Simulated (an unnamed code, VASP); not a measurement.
# SnS2 in two plane-wave programs, part 2 of 3

One calculation is typed for both programs; each brings its own data sets. How far apart do they land? The cell is taken from a series of runs on this material, whose earlier steps may have relaxed, scaled, displaced or heated it; both programs get it as it stands.

VASP 6.6.1 and the unnamed code.

So far: Set-up; VASP: zone-centre phonons, PBE, pair 1.

## Step 3: unnamed code: zone-centre phonons, PBE, pair 1

Level of this step: the unnamed code beside VASP: Kohn-Sham DFT, plane waves, PBE (unnamed code).

The unnamed code runs on its PAW soft_1 files.

The same cell, functional and mesh now go to the unnamed code, which takes its cutoff from its data sets.

Contents of input.yaml:

```yaml
crystal:
  lattice:
    - [3.686977212, 0.0, 0.0]
    - [-1.843488606, 3.1304077733, 0.0]
    - [0.0, 0.0, 30.0]
  atoms:
    - { symbol: Sn, position: [0.3329735239, 0.6659470477, 0.3333333333] }
    - { symbol: S, position: [0.6668465714, 0.3336931428, 0.3870934975] }
    - { symbol: S, position: [0.6668465714, 0.3336931428, 0.2795731692] }
  periodic: [true, true, false]
kpoints:
  mp_grid: { grid: [9, 9, 1] }
hamiltonian:
  xc: pbe
  pseudopotentials: { kind: paw, paw: { folder: soft_1 } }
scf:
  occupations: { method: fixed }
output:
  eigenvalues: true
phonons:
  method: dfpt
```

Command:

```bash
$ dft run input.yaml --threads 4 --pin off --max-ram 16384MiB --backend cpu --events-out ev --progress --plain --runs-dir out
```

Numbers of over 12 decimals in the logs are rounded to 6 here.

Output:

```text
zone centre: on kpoints.mp_grid the ground state, and the responses unless they are solved on pairs of k-points, stand on 25 of the mesh's 81 k-points, reduced under 2 symmetry operations, with k and −k counted as one. Each operation leaves every solved displacement unchanged or reverses it
Engine: dft, aarch64-unknown-linux-gnu
Pseudopotentials: kind: paw
Pseudopotential: Sn, paw, valence charge 14, recommended cutoff 420 eV (normal), soft_1/Sn.paw
Pseudopotential: S, paw, valence charge 6, recommended cutoff 420 eV (normal), soft_1/S.paw
Functional definition: PBE
  parameter kappa = 0.804
  parameter beta = 0.066725
  exchange = pbe_x(kappa = kappa, mu = beta*pi^2/3)
  correlation = pbe_c(beta = beta)
Crystal: 3 atoms, lattice volume = 346.252 Å³
Basis set: ecut = 420 eV, 6713 PW (Γ), exchange–correlation on 50×50×432 points (8 copies of the dense FFT grid, shifted against one another)
Bands: 17, of which v1, the nominal top of the filled ones, is band 13 counted from 1 (12 counted from 0)
Symmetry: 4 space group operations
k-points: 25 of 81 (irreducible under 2 space group operations, time reversal used)
Non-local potential: Sn, projectors of the file, l = 0: 2, l = 1: 2, l = 2: 2, l = 3: 1
Non-local potential: S, projectors of the file, l = 0: 2, l = 1: 2, l = 2: 1
PAW form: soft (Blöchl's): semilocal exchange-correlation on the pseudo side does not see the compensation charge
PAW one-centre angular grid: Sn, 590 points (default); XC on 64 Gauss nodes
PAW one-centre angular grid: S, 110 points (default); XC on 64 Gauss nodes
Initial density: superposition of atomic densities (neutral atoms: chi_scale 0, normalization atom)
Initial wavefunctions: pseudopotential atomic-orbital guess
Functional: x = pbe(κ = 0.804, μ = 0.219515), c = pbe(β = 0.066725)
SCF iter   1: F=—  HF=-7829.342024 eV  |F-HF|=—  |Δ(HF+E_count)|=         —  Δρ=1.84e-2  dr2=2.29e0  ethr=3.10e-3  ⟨swp⟩=8.2  Hψ=2672  notcnv=0  defer=48
preconditioner: auto → none  [insulator: Δε(μ)=1.287 eV  Ē_g=15.034 eV  n_scr=16 (ndim 8)  ℏωp=10.2 eV  f_vac=0.759  ε∞_Penn≈1.5]
SCF iter   2: F=—  HF=-7828.890062 eV  |F-HF|=—  |Δ(HF+E_count)|=   4.52e-1  Δρ=1.00e-2  dr2=8.58e-1  ethr=3.10e-3  ⟨swp⟩=4.9  Hψ=1495  notcnv=0  defer=47
SCF iter   3: F=—  HF=-7828.694757 eV  |F-HF|=—  |Δ(HF+E_count)|=   1.95e-1  Δρ=4.69e-3  dr2=7.57e-2  ethr=3.10e-3  ⟨swp⟩=3.9  Hψ=901  notcnv=0  defer=50
SCF iter   4: F=—  HF=-7828.688607 eV  |F-HF|=—  |Δ(HF+E_count)|=   6.15e-3  Δρ=1.77e-3  dr2=7.22e-3  ethr=2.91e-4  ⟨swp⟩=4.0  Hψ=1000  notcnv=0  defer=50
SCF iter   5: F=—  HF=-7828.688574 eV  |F-HF|=—  |Δ(HF+E_count)|=   3.31e-5  Δρ=3.17e-4  dr2=2.48e-4  ethr=2.78e-5  ⟨swp⟩=4.2  Hψ=865  notcnv=0  defer=50
SCF iter   6: F=—  HF=-7828.688625 eV  |F-HF|=—  |Δ(HF+E_count)|=   5.12e-5  Δρ=5.82e-5  dr2=7.11e-6  ethr=9.52e-7  ⟨swp⟩=2.8  Hψ=880  notcnv=0  defer=50
SCF iter   7: F=—  HF=-7828.688631 eV  |F-HF|=—  |Δ(HF+E_count)|=   5.84e-6  Δρ=1.22e-5  dr2=5.41e-7  ethr=2.74e-8  ⟨swp⟩=3.6  Hψ=1072  notcnv=0  defer=50
SCF iter   8: F=—  HF=-7828.688677 eV  |F-HF|=—  |Δ(HF+E_count)|=   4.61e-5  Δρ=2.20e-6  dr2=2.86e-8  ethr=2.08e-9  ⟨swp⟩=3.0  Hψ=910  notcnv=0  defer=50
SCF iter   9: F=—  HF=-7828.688677 eV  |F-HF|=—  |Δ(HF+E_count)|=   9.58e-9  Δρ=3.88e-7  dr2=9.09e-10  ethr=1.10e-10  ⟨swp⟩=3.3  Hψ=954  notcnv=0  defer=50
SCF iter  10: F=-7828.688677 eV  HF=-7828.688677 eV  |F-HF|=2.55e-11  |Δ(HF+E_count)|=  1.77e-10  Δρ=9.13e-8  dr2=3.37e-11  ethr=1.00e-12  ⟨swp⟩=22.3  Hψ=5594  notcnv=0
SCF 1 converged in 10 iterations: F = -7828.688677 eV  dr2 = 3.37e-11
  greatest PAW one-centre occupation: 0.993 electrons in one spin orbital (limit 2), on the Sn atom at site 0 (counted from 0), in its partial waves of l = 2
DFPT response loops at Γ: preconditioner auto → none (the input reference at scf.mixing.eps_inf says where Resta's filter doesn't serve); β = 0.50; Broyden in place of MSR1
SCF converged after 10 iterations
Free energy (F): -7828.688677 eV
Harris-Foulkes:  -7828.688677 eV  (|F-HF|=2.55e-11)
Internal energy: -7828.688677 eV  (E = F + TS)
E sigma→0 (E₀):  -7828.688677 eV
Fermi energy:    -6.456075 eV
--- Per-component energies (eV) ---
  E_band       = -461.761609
  E_kinetic    = 376.434543
  E_local      = -33671.995488  (includes V_loc(G=0)·N_el)
  E_nonlocal   = 214.091482
  E_hartree    = 16603.925359
  E_xc         = -300.994073
  E_vxc        = -242.231922  (∫ρ·V_xc dr)
  E_paw        = -5588.613879  (= ΣΔE_a)
  E_vpaw       = -345.910694  (= ΣTr[D̂ρ^β])
  E_aug_tail   = 0.000294  (compensation charges beyond the density's cutoff)
  E_ewald      = 14538.463086
  E_smearing   = -0.000000  (= −TS)
  E_closure    = 0.000000  (closes the sum)
  Σ components = -7828.688677   (vs F -7828.688677, Δ=0.00e0)
--- Band table (eV; the first three rows and the last of 25) ---
  k-point 0: bands = [... 9 lower, -7.3317, -7.2310, -6.5433, -6.4561, -5.4898, -2.0250, -1.6397, -1.4291]
  k-point 1: bands = [... 9 lower, -7.7692, -7.5585, -6.9943, -6.6279, -4.9149, -1.9992, -1.4753, -1.3851]
  k-point 2: bands = [... 9 lower, -8.4498, -8.0483, -7.2483, -6.8281, -4.7513, -2.7011, -0.9851, -0.9290]
  k-point 24: bands = [... 9 lower, -9.6540, -9.6122, -7.7484, -6.8114, -4.6987, -2.8191, -0.8744, -0.1947]
--- Phonons (Γ-DFPT): 6 representative perturbations + reference, on 25 of 81 k-points (Σ response iterations 26) ---
  k mesh reduced under 2 symmetry operations, with k and −k counted as one. Each operation leaves every solved displacement unchanged or reverses it
  ASR residual: 2.480e-4 → 0.000e0 eV/Å²; symmetrization residual: 5.451e-6 eV/Å²
  ASR residual per site (eV/Å²): 2.48e-4 5.01e-5 5.01e-5
  Γ frequencies (cm⁻¹): -130.90 -121.38 0.00 0.00 0.00 175.77 182.16 327.05 347.67
  non-analytic LO–TO correction: not included (Born effective charges unavailable; polar crystals: no LO–TO splitting at Γ)
```

The job ended after 36 s (4 threads of Arm Neoverse V1, shared host; peak memory 1 GiB).

The column dr2 measures how far the density is from self-consistency, as an energy; F and HF (Harris–Foulkes) agree once it is small.

## Step 4: Differences

Known differences besides the potentials themselves: fixed occupations in the unnamed code, narrow Gaussian smearing in VASP; the unnamed code cuts the interaction across the vacuum, VASP repeats the sheet without a dipole correction; the cutoff is 420 eV in the unnamed code and 500 eV in VASP. Total energies have different zeros and are not compared.

The two programs side by side:

```csv
quantity,unnamed code,VASP,difference
"optical mode 1 (imaginary, printed as negative) (cm⁻¹)",-130.9,-132.9,+2.0
"optical mode 2 (imaginary, printed as negative) (cm⁻¹)",-121.4,-122.9,+1.6
optical mode 3 (cm⁻¹),175.8,174.6,+0.69 %
optical mode 4 (cm⁻¹),182.2,181.1,+0.58 %
optical mode 5 (cm⁻¹),327.1,327.0,+0.00 %
optical mode 6 (cm⁻¹),347.7,347.3,+0.10 %
```

Modes are paired by rising frequency, not by their patterns, so a pair may set unlike modes beside each other; they are those without the splitting of longitudinal modes. Where the cell holds vacuum, a pressure given here is an average over it and none of the material.

## Step 5: VASP: zone-centre phonons, PBE, pair 2

Second derivatives magnify differences that forces hide, and they need a tight electronic threshold.

Contents of INCAR:

```
SYSTEM = SnS2
PREC = Accurate
ENCUT = 500
EDIFF = 1E-08
NELM = 120
ISMEAR = 0
SIGMA = 0.01
LREAL = .FALSE.
ALGO = Normal
GGA = PE
NBANDS = 19
LORBIT = 11
LWAVE = .FALSE.
LCHARG = .FALSE.
ISIF = 2
IBRION = 8
LASPH = .TRUE.
GGA_COMPAT = .FALSE.
EFERMI = MIDGAP
NELMDL = -8
KPAR = 2
```

Contents of POSCAR:

```
SnS2
1.0
    3.6146835412      0.0000000000      0.0000000000
   -1.8073417706      3.1930159287      0.0000000000
    0.0000000000      0.0000000000     30.0000000000
Sn S
1 2
Direct
    0.3336230295      0.6672460590      0.3333333333
    0.6665218186      0.3330436372      0.3870936990
    0.6665218186      0.3330436372      0.2795729676
```

Contents of KPOINTS:

```
Automatic mesh
0
Gamma
9 9 1
0 0 0
```

Potentials, in the order of the species: Sn_d and S (PBE family, release 64).

Command:

```bash
$ mpirun -np 2 vasp_std
```

Output:

```text
[... set-up lines as in an earlier step ...]
 entering main loop
       N       E                     dE             d eps       ncg     rms          rms(c)
DAV:   1     0.179178308165E+03    0.17918E+03   -0.10454E+04  1150   0.100E+03
DAV:   2     0.100130569375E+02   -0.16917E+03   -0.16509E+03  1295   0.221E+02
DAV:   3    -0.123021397087E+02   -0.22315E+02   -0.22060E+02  1197   0.906E+01
DAV:   4    -0.129779191880E+02   -0.67578E+00   -0.67465E+00  1424   0.192E+01
[...]
DAV:  25    -0.123432644484E+02   -0.14311E-06   -0.17291E-09   993   0.151E-04    0.503E-05
DAV:  26    -0.123432644773E+02   -0.28906E-07   -0.74394E-11   989   0.899E-05    0.790E-05
DAV:  27    -0.123432644871E+02   -0.97557E-08    0.14871E-10   903   0.550E-05
   1 F= -.12343264E+02 E0= -.12343264E+02  d E =0.000000E+00
 Linear response reoptimize wavefunctions to high precision
DAV:   1    -0.123432644897E+02   -0.26498E-08    0.27790E-10   949   0.343E-05
DAV:   2    -0.123432644897E+02    0.10914E-10    0.28657E-10   691   0.137E-05
 Linear response DOF=           6
 Linear response progress:
[...]
RMM:  11    -0.101360298398E+00   -0.19122E-06   -0.20107E-07  2150   0.474E-05    0.138E-05
RMM:  12    -0.101360310766E+00   -0.12368E-07    0.31360E-07  2039   0.194E-05    0.367E-06
RMM:  13    -0.101360319855E+00   -0.90892E-08   -0.11692E-08  2177   0.701E-06    0.106E-06
 first order change of Fermi-energy  -0.95887E-01
 force on displaced ion       2 direction 2 :   0.000  -0.132   0.143
 Linear response progress:
  Degree of freedom:   6/  6
       N       E                     dE             d eps       ncg     rms          rms(c)
RMM:   1    -0.143623089321E+00   -0.14362E+00    0.43004E-03  2146   0.189E+00
RMM:   2    -0.140719957082E+00    0.29031E-02   -0.48830E-03  1815   0.384E-01    0.180E-01
RMM:   3    -0.140493694333E+00    0.22626E-03   -0.50499E-04  1879   0.125E-01    0.810E-02
RMM:   4    -0.140453294155E+00    0.40400E-04   -0.13854E-04  1922   0.624E-02    0.429E-02
[...]
RMM:  15    -0.140486985426E+00   -0.65275E-07   -0.10274E-07  1942   0.483E-05    0.750E-06
RMM:  16    -0.140487036881E+00   -0.51455E-07    0.31594E-08  1870   0.539E-05    0.499E-06
RMM:  17    -0.140487037961E+00   -0.10798E-08   -0.50548E-08  1901   0.214E-05    0.240E-06
 first order change of Fermi-energy   0.22841E+00
 force on displaced ion       2 direction 3 :  -0.000   0.139 -11.207
 Linear response finished
```

Hardware: 2 MPI ranks of Intel Xeon 6975P-C (Granite Rapids), shared host.

Parts of OUTCAR (step 5):

```text
  Total       -0.3231745     -1.2634412     -0.0554084      0.0000000      0.0000000      0.0000000
  in kB       -1.4953922     -5.8461908     -0.2563854      0.0000000      0.0000000      0.0000000
  external PRESSURE =      -2.5326561 kB  Pullay stress =       0.0000000 kB

 POSITION                                       TOTAL-FORCE (eV/Angst)
 -----------------------------------------------------------------------------------
      0.00000      2.13053     10.00000         0.000000     -0.000586      0.000000
      1.80734      1.06341     11.61281        -0.000000      0.000293     -0.009183
      1.80734      1.06341      8.38719        -0.000000      0.000293      0.009183
 -----------------------------------------------------------------------------------
    total drift:                               -0.000000      0.000328      0.000021

[... 1 part as in an earlier step ...]

[... 1 further part left out ...]
```

## Step 6: unnamed code: zone-centre phonons, PBE, pair 2

The same cell, functional and mesh now go to the unnamed code, which takes its cutoff from its data sets.

The cell is taken from a series of runs on this material, whose earlier steps may have relaxed, scaled, displaced or heated it; both programs get it as it stands.

input.yaml, the sections that differ from step 3:

```yaml
crystal:
  lattice:
    - [3.6146835412, 0.0, 0.0]
    - [-1.8073417706, 3.1930159287, 0.0]
    - [0.0, 0.0, 30.0]
  atoms:
    - { symbol: Sn, position: [0.3336230295, 0.667246059, 0.3333333333] }
    - { symbol: S, position: [0.6665218186, 0.3330436372, 0.387093699] }
    - { symbol: S, position: [0.6665218186, 0.3330436372, 0.2795729676] }
  periodic: [true, true, false]
# kpoints, hamiltonian, scf, output, phonons: as in step 3
```

Command:

```bash
$ dft run input.yaml --threads 4 --pin off --max-ram 16384MiB --backend cpu --events-out ev --progress --plain --runs-dir out
```

Output:

```text
[...]
Crystal: 3 atoms, lattice volume = 346.252 Å³
Basis set: ecut = 420 eV, 6701 PW (Γ), exchange–correlation on 50×50×432 points (8 copies of the dense FFT grid, shifted against one another)
Bands: 17, of which v1, the nominal top of the filled ones, is band 13 counted from 1 (12 counted from 0)
Symmetry: 4 space group operations
k-points: 25 of 81 (irreducible under 2 space group operations, time reversal used)
[...]
k-point 2: bands = [... 9 lower, -8.5146, -7.8682, -7.2616, -6.6971, -4.6399, -2.7429, -0.8450, -0.8014]
  k-point 24: bands = [... 9 lower, -9.6616, -9.6148, -7.7240, -6.7926, -4.7740, -2.8635, -1.1267, -0.3721]
[...]
ASR residual: 8.118e-5 → 0.000e0 eV/Å²; symmetrization residual: 8.456e-6 eV/Å²
  ASR residual per site (eV/Å²): 8.12e-5 4.96e-5 4.96e-5
  Γ frequencies (cm⁻¹): -130.84 -121.42 0.00 0.00 0.00 175.76 182.17 327.05 347.67
[...]
[key lines of the parts left out:]
SCF converged after 10 iterations
Free energy (F): -7828.688563 eV
Fermi energy:    -6.452759 eV
```

It took 36 s on 4 threads of Arm Neoverse V1, shared host; peak memory 1 GiB.

## Step 7: Differences

Both answers:

```csv
quantity,unnamed code,VASP,difference
"optical mode 1 (imaginary, printed as negative) (cm⁻¹)",-130.8,-132.7,+1.9
"optical mode 2 (imaginary, printed as negative) (cm⁻¹)",-121.4,-123.3,+1.9
optical mode 3 (cm⁻¹),175.8,174.8,+0.55 %
optical mode 4 (cm⁻¹),182.2,181.2,+0.55 %
optical mode 5 (cm⁻¹),327.1,327.0,+0.01 %
optical mode 6 (cm⁻¹),347.7,347.3,+0.10 %
```

Modes are paired by rising frequency, not by their patterns, so a pair may set unlike modes beside each other; they are those without the splitting of longitudinal modes. Where the cell holds vacuum, a pressure given here is an average over it and none of the material.

(Part 2 of 3 ends here.)

[Lines on the potential files, build, host, timing and source positions are cut from VASP's logs without a mark.]

[Logs are printed without paths, hosts, clocks, repeated set-up lines and the standing remarks that a program may print on its own settings, such as how far it seeks lower states.]

[Hosts, paths, dates, database ids (printed as entryN), source tags and the programs' standing remarks are cut or masked in the printed files.]

[VASP runs that did not converge can be left out without a line of their own.]
